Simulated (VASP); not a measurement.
# YAgS2 (R-3m) in VASP: single point with r2SCAN

Aim: the single point of YAgS2 with r2SCAN.

Everything below comes from runs of VASP 6.6.1. Logs are shortened: lines on timing, memory, paths and dates and some standing lists are left out, and cuts for length are marked.

**1. The cell of the first run**

Symmetry: R-3m, No. 166, trigonal system. The conventional cell has a = 4.006 Å, b = 4.006 Å, c = 18.517 Å, α = 90.00°, β = 90.00°, γ = 120.00°. Within 3.7 Å of Ag (site symmetry -3m) lie 6 S at 2.81 Å. Within 3.6 Å of Y (site symmetry -3m) lie 6 S at 2.75 Å. S (site symmetry 3m) has 3 Y at 2.75 Å and 3 Ag at 2.81 Å within 3.6 Å.

**2. Single point, r2SCAN**

The input, POSCAR:

```
YAgS2
1.0
    2.0028867195      1.1563671866      6.1723535502
   -2.0028867195      1.1563671866      6.1723535502
    0.0000000000     -2.3127343733      6.1723535502
Ag Y S
1 1 2
Direct
    1.0000000000      0.0000000000      0.0000000000
    0.5000000000      0.5000000000      0.5000000000
    0.2468695355      0.2468695355      0.2468695355
    0.7531304645      0.7531304645      0.7531304645
```

The input, INCAR.step1:

```
SYSTEM = YAgS2
PREC = Accurate
ENCUT = 520
ISMEAR = 0
SIGMA = 0.01
LREAL = .FALSE.
LASPH = .TRUE.
NELM = 80
NBANDS = 25
GGA = PE
ALGO = Normal
EDIFF = 1E-4
LWAVE = .TRUE.
LCHARG = .FALSE.
```

The input, INCAR.step2:

```
SYSTEM = YAgS2
PREC = Accurate
ENCUT = 520
EDIFF = 1E-7
ISMEAR = 0
SIGMA = 0.01
LREAL = .FALSE.
LASPH = .TRUE.
NELM = 80
ALGO = Normal
ISIF = 2
LWAVE = .FALSE.
LCHARG = .FALSE.
METAGGA = R2SCAN
LMIXTAU = .TRUE.
NBANDS = 25
ISTART = 1
```

The input, KPOINTS:

```
regular mesh
0
G
  6 6 6
  0 0 0
```

Potentials or basis: VASP PAW PBE potentials, release 64 (Ag, Y_sv, S).

Run with:

```bash
cat potpaw_PBE.64/Ag/POTCAR potpaw_PBE.64/Y_sv/POTCAR potpaw_PBE.64/S/POTCAR > POTCAR
cp INCAR.step1 INCAR
mpirun -np 1 vasp_std > vasp.out
cp INCAR.step2 INCAR
mpirun -np 1 vasp_std > vasp.out
```

OUTCAR:

```text
SYSTEM = YAgS2
   PREC = Accurate
   ENCUT = 520
   EDIFF = 1E-7
   ISMEAR = 0
   LREAL = .FALSE.
   LASPH = .TRUE.
   NELM = 80
   ISIF = 2
   METAGGA = R2SCAN
   ISTART = 1

 ion  position               nearest neighbor table
   1  0.000  0.000  0.000-   4 2.81   3 2.81   4 2.81   4 2.81   3 2.81   3 2.81   2 3.86   2 3.86
                             2 3.86   2 3.86   2 3.86   2 3.86
   2  0.500  0.500  0.500-   3 2.75   4 2.75   3 2.75   3 2.75   4 2.75   4 2.75   1 3.86   1 3.86
                             1 3.86   1 3.86   1 3.86   1 3.86
   3  0.247  0.247  0.247-   2 2.75   2 2.75   2 2.75   1 2.81   1 2.81   1 2.81
   4  0.753  0.753  0.753-   2 2.75   2 2.75   2 2.75   1 2.81   1 2.81   1 2.81

  LATTYP: Found a trigonal (rhomboedric) cell.
 ALAT       =     6.5914102156
 COS(alpha) =     0.8153343632

  Lattice vectors:

 A1 = (   2.0028867195,   1.1563671866,   6.1723535502)
 A2 = (  -2.0028867195,   1.1563671866,   6.1723535502)
 A3 = (   0.0000000000,  -2.3127343733,   6.1723535502)

Analysis of symmetry for initial positions (statically):
=====================================================================
 Subroutine PRICEL returns:
 Original cell was already a primitive cell.

 Routine SETGRP: Setting up the symmetry group for a
 trigonal (rhombohedral) supercell.

 Subroutine GETGRP returns: Found 12 space group operations
 (whereof 12 operations were pure point group operations)
 out of a pool of 12 trial point group operations.

The static configuration has the point symmetry D_3d.

Analysis of symmetry for dynamics (positions and initial velocities):
=====================================================================
 Subroutine PRICEL returns:
 Original cell was already a primitive cell.

 Routine SETGRP: Setting up the symmetry group for a
 trigonal (rhombohedral) supercell.

 Subroutine GETGRP returns: Found 12 space group operations
 (whereof 12 operations were pure point group operations)
 out of a pool of 12 trial point group operations.

The dynamic configuration has the point symmetry D_3d.

 Subroutine INISYM returns: Found 12 space group operations
 (whereof 12 operations are pure point group operations),
 and found     1 'primitive' translations

----------------------------------------------------------------------------------------

                                     Primitive cell

  volume of cell :      85.7737

[... 86 lines left out ...]
   ISPIN  =      1    spin polarized calculation?
   LNONCOLLINEAR =      F non collinear calculations
   LSORBIT =      F    spin-orbit coupling
   LASPH  =      T    aspherical Exc in radial PAW
   ENCUT  =  520.0 eV  38.22 Ry    6.18 a.u.  12.26 12.26 12.26*2*pi/ulx,y,z
   NELM   =     80;   NELMIN=  2; NELMDL=  0     # of ELM steps
   EDIFF  = 0.1E-06   stopping-criterion for ELM
   LREAL  =      F    real-space projection
   EDIFFG = 0.1E-05   stopping-criterion for IOM
   NSW    =      0    number of steps for IOM
   IBRION =     -1    ionic relax: 0-MD 1-quasi-New 2-CG
   NFREE  =      0    steps in history (QN), initial steepest desc. (CG)
   ISIF   =      2    stress and relaxation
   ISYM   =      2    0-nonsym 1-usesym 2-fastsym
   POTIM  = 0.5000    time-step for ionic-motion
   TEBEG  =    0.0;   TEEND  =   0.0 temperature during run
   PSTRESS=    0.0 pullay stress
   NELECT =      34.0000    total number of electrons
   NUPDOWN=      -1.0000    fix difference up-down
   EMIN   =  10.00;   EMAX   =-10.00  energy-range for DOS
   EFERMI =   0.00;   METHOD = LEGACY
   ISMEAR =     0;   SIGMA  =   0.01  broadening in eV -4-tet -1-fermi 0-gaus
   EFERMI_NEDOS =   21; number of points for ismear=-14 and -15
   IALGO  =     38    algorithm
   IMIX   =      4    mixing-type and parameters
     AMIX     =   0.40;   BMIX     =  1.00
     AMIX_MAG =   1.60;   BMIX_MAG =  1.00
  volume/ion in A,a.u.               =      21.44       144.71
  Fermi-wavevector in a.u.,A,eV,Ry     =   1.202587  2.272559 19.676947  1.446215
  Thomas-Fermi vector in A             =   2.338364
   LORBIT       =      0    0 simple, 1 ext, 2 COOP (PROOUT), +10 PAW based schemes
   METAGGA = R2SCAN    functional components
   LHFCALC =     F    Hartree Fock is set to
   AEXX    =    0.0000 exact exchange contribution
   IVDW    =     0    specifies the selected vdW correction
   LEPSILON=     F    determine dielectric tensor
   LRPA    =     F    only Hartree local field effects (RPA)
 non-spin polarized calculation
 Gauss-broadening in eV      SIGMA  =   0.01
  energy-cutoff  :      520.00
  volume of cell :       85.77
 maximum number of plane-waves:      2339
 NGX is ok and might be reduce to    50
   NGX = 25   NGY = 25   NGZ = 25

 number of electron      34.0000003 magnetization

 Free energy of the ion-electron system (eV)
  ---------------------------------------------------
  ext. energy  EPLUGINS =         0.00000000
  ---------------------------------------------------
  free energy    TOTEN  =       -63.79642934 eV

  energy without entropy =      -63.79642934  energy(sigma->0) =      -63.79642934

 E-fermi :   4.3057     XC(G=0): -10.6926

 val. band max:        4.2402931719   @ k =   0.5000   0.5000   0.5000
 cond. band min:       6.6279830020   @ k =   0.5000   0.5000   0.0000
 fundamental gap:      2.3876898301
 Fermi energy:         4.3057056407

 k-point     1 :       0.0000    0.0000    0.0000
  band No.  band energies     occupation
      1     -39.2889      2.00000
      2     -18.7111      2.00000
      3     -18.5381      2.00000
      4     -18.5381      2.00000
      5      -8.7950      2.00000
      6      -7.6412      2.00000
[... 661 lines left out ...]
     24      11.3700      0.00000
     25      12.1184      0.00000

 [... further k-points ...]
[... 5 lines left out ...]
  --------------------------------------------------------------------------------------
  -------------------------------------------------------------------------------------
  Total       -0.0422787     -0.0422787     -0.0492933      0.0000000      0.0000000      0.0000000
  in kB       -0.7897294     -0.7897294     -0.9207555      0.0000000      0.0000000      0.0000000
  external PRESSURE =      -0.8334048 kB  Pullay stress =       0.0000000 kB

 VOLUME and BASIS-vectors are now :
 -----------------------------------------------------------------------------
  energy-cutoff  :      520.00
  volume of cell :       85.77
      direct lattice vectors                 reciprocal lattice vectors
     2.002886720  1.156367187  6.172353550     0.249639680  0.144129537  0.054004251
    -2.002886720  1.156367187  6.172353550    -0.249639680  0.144129537  0.054004251
     0.000000000 -2.312734373  6.172353550     0.000000000 -0.288259073  0.054004251

 POSITION                                       TOTAL-FORCE (eV/Angst)
 -----------------------------------------------------------------------------------
      0.00000      0.00000      0.00000         0.000000     -0.000000     -0.000000
      0.00000     -0.00000      9.25853         0.000000     -0.000000     -0.000000
      0.00000     -0.00000      4.57130         0.000000     -0.000000      0.006671
      0.00000     -0.00000     13.94576         0.000000      0.000000     -0.006671
 -----------------------------------------------------------------------------------
    total drift:                                0.000000      0.000000      0.000000

  FREE ENERGIE OF THE ION-ELECTRON SYSTEM (eV)
  ---------------------------------------------------
  free  energy   TOTEN  =       -63.7964293362 eV

  energy  without entropy=      -63.7964293362  energy(sigma->0) =      -63.79642934
```

OUTCAR.step1:

```text
SYSTEM = YAgS2
   PREC = Accurate
   ENCUT = 520
   ISMEAR = 0
   LREAL = .FALSE.
   LASPH = .TRUE.
[... 904 lines left out ...]
      0.00000     -0.00000      9.25853        -0.000000     -0.000000     -0.000000
      0.00000     -0.00000      4.57130        -0.000000     -0.000000      0.001260
      0.00000     -0.00000     13.94576        -0.000000      0.000000     -0.001260
 -----------------------------------------------------------------------------------
    total drift:                               -0.000000      0.000000      0.000000

  FREE ENERGIE OF THE ION-ELECTRON SYSTEM (eV)
  ---------------------------------------------------
  free  energy   TOTEN  =       -22.5949401679 eV

  energy  without entropy=      -22.5949401679  energy(sigma->0) =      -22.59494017
```

OSZICAR.step1:

```text
N       E                     dE             d eps       ncg     rms          rms(c)
DAV:   1     0.187210750203E+03    0.18721E+03   -0.16104E+04  1624   0.126E+03
DAV:   2    -0.119306069242E+02   -0.19914E+03   -0.18811E+03  1907   0.284E+02
DAV:   3    -0.240961557430E+02   -0.12166E+02   -0.12066E+02  2518   0.596E+01
DAV:   4    -0.244068185156E+02   -0.31066E+00   -0.31000E+00  2268   0.831E+00
DAV:   5    -0.244135886622E+02   -0.67701E-02   -0.67686E-02  2237   0.107E+00    0.287E+01
DAV:   6    -0.226580961042E+02    0.17555E+01   -0.38913E+00  1847   0.154E+01    0.225E+01
DAV:   7    -0.226338895666E+02    0.24207E-01   -0.16362E+00  2005   0.675E+00    0.751E+00
DAV:   8    -0.225958167793E+02    0.38073E-01   -0.23192E-01  1803   0.241E+00    0.757E-01
DAV:   9    -0.225948597868E+02    0.95699E-03   -0.16163E-02  1945   0.704E-01    0.465E-01
DAV:  10    -0.225948841179E+02   -0.24331E-04   -0.17254E-03  1961   0.222E-01    0.205E-01
DAV:  11    -0.225949401679E+02   -0.56050E-04   -0.16130E-04  1349   0.880E-02
   1 F= -.22594940E+02 E0= -.22594940E+02  d E =-.572214E-84
```

Run time: 9.2 min. Hardware: 1 thread of AMD EPYC 7R13 (Zen 3), shared host; peak memory 0.43 GiB.

Results:

| Quantity | Value |
| --- | --- |
| Free energy | -63.7964 eV |
| Pressure | -0.1 GPa |
| Largest force | 0.007 eV/Å |
| Band gap on the k mesh | 2.39 eV (least direct gap 2.64 eV) |

Forces on the atoms (eV/Å):
```
Ag   0.000  0.000  0.000
Y    0.000  0.000  0.000
S    0.000  0.000  0.007
S    0.000  0.000 -0.007
```

Caveat: the PAW data sets were made with another functional, which shifts forces and pressure a little. A k mesh can miss the band edges.
